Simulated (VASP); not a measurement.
All values below come from revPBE GGA, VASP's PBE PAW potentials (set 64) (plane waves; VASP).

VASP ran on this input.

POSCAR:
```
TlCl
1
    3.8400000000     0.0000000000     0.0000000000
    0.0000000000     3.8400000000     0.0000000000
    0.0000000000     0.0000000000     3.8400000000
Tl Cl
1 1
Direct
  0.0000000000   0.0000000000   0.0000000000
  0.5000000000   0.5000000000   0.5000000000
```

File KPOINTS:
```
Automatic mesh
0
Gamma
6 6 6
0 0 0
```

### INCAR
```
NELM = 100   # most electronic steps
GGA = RE   # revPBE
SYSTEM = TlCl
EDIFF = 1E-6   # SCF stop (eV)
LREAL = .False.   # projection in real space or not
PREC = Accurate
SIGMA = 0.05
ENCUT = 520   # plane-wave cut-off (eV)
ALGO = Normal   # blocked Davidson
LMAXMIX = 4   # l cut-off of mixed one-centre charges
ISMEAR = 0   # Gaussian
ISIF = 3
NSW = 60   # most ionic steps
LWAVE = .False.
EDIFFG = -0.01   # ionic stop
LASPH = .True.
IBRION = 2   # conjugate gradients
LCHARG = .False.
```

POTCAR, in this order: Tl_d Cl (PBE.64 set). Program: vasp_std.

The resulting files:

### OSZICAR
```
       N       E                     dE             d eps       ncg     rms          rms(c)
DAV:   1     0.986586537826E+02    0.98659E+02   -0.10080E+04   592   0.125E+03
DAV:   2    -0.176966102788E+01   -0.10043E+03   -0.96933E+02   698   0.253E+02
DAV:   3    -0.587115199873E+01   -0.41015E+01   -0.40933E+01   626   0.463E+01
DAV:   4    -0.589973949092E+01   -0.28587E-01   -0.28586E-01   680   0.467E+00
DAV:   5    -0.590015618624E+01   -0.41670E-03   -0.41669E-03   662   0.539E-01    0.329E+00
DAV:   6    -0.550218641266E+01    0.39797E+00   -0.77339E-01   644   0.511E+00    0.228E+00
DAV:   7    -0.547443844284E+01    0.27748E-01   -0.17097E-01   592   0.218E+00    0.137E+00
DAV:   8    -0.547659220250E+01   -0.21538E-02   -0.25306E-02   608   0.128E+00    0.216E-01
DAV:   9    -0.547628626357E+01    0.30594E-03   -0.20249E-03   646   0.268E-01    0.119E-01
DAV:  10    -0.547666058007E+01   -0.37432E-03   -0.90828E-04   584   0.185E-01    0.353E-02
DAV:  11    -0.547666066257E+01   -0.82498E-07   -0.46495E-05   650   0.566E-02    0.898E-03
DAV:  12    -0.547666212207E+01   -0.14595E-05   -0.44830E-06   574   0.167E-02    0.347E-03
DAV:  13    -0.547666244764E+01   -0.32557E-06   -0.93560E-07   426   0.627E-03
   1 F= -.54766624E+01 E0= -.54766624E+01  d E =-.547666E+01
       N       E                     dE             d eps       ncg     rms          rms(c)
DAV:   1    -0.639792860582E+01   -0.92127E+00   -0.17342E+01   560   0.364E+01    0.586E+00
DAV:   2    -0.563817593902E+01    0.75975E+00   -0.14750E+00   566   0.941E+00    0.176E+00
DAV:   3    -0.552543385161E+01    0.11274E+00   -0.38501E-01   560   0.503E+00    0.145E+00
DAV:   4    -0.552193050146E+01    0.35034E-02   -0.13509E-02   676   0.912E-01    0.352E-01
DAV:   5    -0.552152415066E+01    0.40635E-03   -0.33066E-03   620   0.416E-01    0.608E-02
DAV:   6    -0.552148826078E+01    0.35890E-04   -0.25172E-04   566   0.128E-01    0.273E-02
DAV:   7    -0.552149337531E+01   -0.51145E-05   -0.22724E-05   596   0.419E-02    0.133E-02
DAV:   8    -0.552149502040E+01   -0.16451E-05   -0.29743E-06   596   0.157E-02    0.199E-03
DAV:   9    -0.552149525906E+01   -0.23865E-06   -0.51127E-07   400   0.643E-03
   2 F= -.55214953E+01 E0= -.55214953E+01  d E =-.448328E-01
       N       E                     dE             d eps       ncg     rms          rms(c)
DAV:   1    -0.637591758407E+01   -0.85442E+00   -0.16703E+01   560   0.353E+01    0.577E+00
DAV:   2    -0.564109398912E+01    0.73482E+00   -0.14591E+00   578   0.919E+00    0.170E+00
DAV:   3    -0.553424774123E+01    0.10685E+00   -0.36112E-01   560   0.481E+00    0.140E+00
DAV:   4    -0.553061340196E+01    0.36343E-02   -0.13822E-02   696   0.909E-01    0.371E-01
DAV:   5    -0.553025879322E+01    0.35461E-03   -0.34504E-03   602   0.408E-01    0.603E-02
DAV:   6    -0.553020880101E+01    0.49992E-04   -0.27124E-04   572   0.129E-01    0.269E-02
DAV:   7    -0.553021507215E+01   -0.62711E-05   -0.25881E-05   578   0.427E-02    0.116E-02
DAV:   8    -0.553021681389E+01   -0.17417E-05   -0.27718E-06   590   0.142E-02    0.200E-03
DAV:   9    -0.553021712148E+01   -0.30758E-06   -0.61018E-07   408   0.669E-03
   3 F= -.55302171E+01 E0= -.55302171E+01  d E =-.535547E-01
       N       E                     dE             d eps       ncg     rms          rms(c)
DAV:   1    -0.556550406865E+01   -0.35287E-01   -0.66644E-01   560   0.693E+00    0.112E+00
DAV:   2    -0.553496853672E+01    0.30536E-01   -0.65872E-02   572   0.196E+00    0.331E-01
DAV:   3    -0.553098982380E+01    0.39787E-02   -0.14366E-02   560   0.964E-01    0.243E-01
DAV:   4    -0.553089998806E+01    0.89836E-04   -0.48231E-04   682   0.172E-01    0.736E-02
DAV:   5    -0.553090024624E+01   -0.25818E-06   -0.77667E-05   590   0.590E-02    0.161E-02
DAV:   6    -0.553090169159E+01   -0.14453E-05   -0.59824E-06   590   0.175E-02    0.547E-03
DAV:   7    -0.553090224320E+01   -0.55161E-06   -0.81371E-07   400   0.728E-03
   4 F= -.55309022E+01 E0= -.55309022E+01  d E =-.542398E-01
```

### OUTCAR
```
------------------------ aborting loop because EDIFF is reached ----------------------------------------
  FORCE on cell =-STRESS in cart. coord.  units (eV):
  Direction    XX          YY          ZZ          XY          YZ          ZX
  --------------------------------------------------------------------------------------
  Total       -0.0068714     -0.0068714     -0.0068714      0.0000000      0.0000000      0.0000000
  in kB       -0.1720662     -0.1720662     -0.1720662      0.0000000      0.0000000      0.0000000
  external PRESSURE =      -0.1720662 kB  Pullay stress =       0.0000000 kB
  volume of cell :       63.98
      direct lattice vectors                 reciprocal lattice vectors
     3.999631172  0.000000000  0.000000000     0.250023054 -0.000000000 -0.000000000
     0.000000000  3.999631172 -0.000000000     0.000000000  0.250023054  0.000000000
     0.000000000  0.000000000  3.999631172    -0.000000000  0.000000000  0.250023054
  FREE ENERGIE OF THE ION-ELECTRON SYSTEM (eV)
  ---------------------------------------------------
  free  energy   TOTEN  =        -5.5309022432 eV

  energy  without entropy=       -5.5309022432  energy(sigma->0) =       -5.53090224

 reached required accuracy - stopping structural energy minimisation
```
(Selected blocks of OUTCAR.)

**CONTCAR**
```
TlCl
   1.00000000000000
     3.9996311722697930    0.0000000000000000    0.0000000000000000
     0.0000000000000000    3.9996311722697930   -0.0000000000000000
     0.0000000000000000    0.0000000000000000    3.9996311722697930
  Tl              Cl
     1     1
Direct
     0.0000000000000000    0.0000000000000000    0.0000000000000000
     0.5000000000000000    0.5000000000000000    0.5000000000000000
```

### OUTCAR
```
 val. band max:        1.5130003998   @ k =   0.5000   0.0000   0.0000

 cond. band min:       4.0021212692   @ k =   0.5000   0.0000   0.0000


 Fermi energy:         1.7215643594

 k-point     1 :       0.0000    0.0000    0.0000
  band No.  band energies     occupation
      1     -11.5517      2.00000
      2      -8.2762      2.00000
      3      -8.2762      2.00000
      4      -8.1078      2.00000
      5      -8.1078      2.00000
      6      -8.1078      2.00000
      7      -2.7221      2.00000
      8       0.5366      2.00000
      9       0.5366      2.00000
     10       0.5366      2.00000
     11       8.9230      0.00000
     12       8.9230      0.00000
     13       8.9230      0.00000
     14       9.7645      0.00000

 k-point     2 :       0.1667    0.0000    0.0000
  band No.  band energies     occupation
      1     -11.5127      2.00000
      2      -8.2742      2.00000
      3      -8.2458      2.00000
      4      -8.1202      2.00000
      5      -8.1202      2.00000
      6      -8.1067      2.00000
      7      -2.8411      2.00000
      8       0.6124      2.00000
      9       0.6124      2.00000
     10       0.6636      2.00000
     11       7.0836      0.00000
     12       8.7176      0.00000
     13       8.7176      0.00000
     14       9.9440      0.00000

 k-point     3 :       0.3333    0.0000    0.0000
  band No.  band energies     occupation
      1     -11.4322      2.00000
      2      -8.2702      2.00000
      3      -8.1863      2.00000
      4      -8.1447      2.00000
      5      -8.1447      2.00000
      6      -8.1044      2.00000
      7      -3.0837      2.00000
      8       0.7715      2.00000
      9       0.7715      2.00000
     10       1.0989      2.00000
     11       5.0141      0.00000
     12       8.2928      0.00000
     13       8.2928      0.00000
     14      10.4364      0.00000

 k-point     4 :       0.5000    0.0000    0.0000
  band No.  band energies     occupation
...
```

Energy and stress use the plane-wave basis of the starting cell. Unless said otherwise, spin-orbit coupling is left out, though it shifts the bands of the heavy elements here.

The compound is TlCl in the CsCl type structure. This run relaxes it. Symmetry was kept, so distortions that lower it aren't found.
